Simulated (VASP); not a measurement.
Input:

```
Na
1.0
   -2.07940     2.07940     2.07940
    2.07940    -2.07940     2.07940
    2.07940     2.07940    -2.07940
Na
1
Direct
  0.00000   0.00000   0.00000
```

Method: PBE GGA, VASP's PBE PAW potentials (set 64) (plane waves; VASP 6.6.1). Numerical set-up: 480 eV cut-off, 12×12×12 Γ-centred mesh, first-order Methfessel-Paxton smearing of 0.10 eV, potentials Na_pv.

Energy and stress use the plane-wave basis of the starting cell.

**Question.** The ions, cell shape and volume at an external pressure of 30.0 GPa are relaxed. Give the cell that the relaxation ends in.

**Answer.** 
```
Na
1.0
   -1.59550     1.59550     1.59550
    1.59550    -1.59550     1.59550
    1.59550     1.59550    -1.59550
Na
1
Cartesian
  0.00000   0.00000   0.00000
```
Space group Im-3m (229), at a tolerance of 0.03 Å.

**Question.** How do energy and volume change from the first to the last step?

**Answer.** The energy (σ→0) changes by +990.4 meV/atom and the volume by -54.8 %, in 7 ionic steps.

The compound is Na in the bcc structure. This run relaxes it under an external pressure of 30 GPa. Symmetry was kept, so distortions that lower it aren't found.
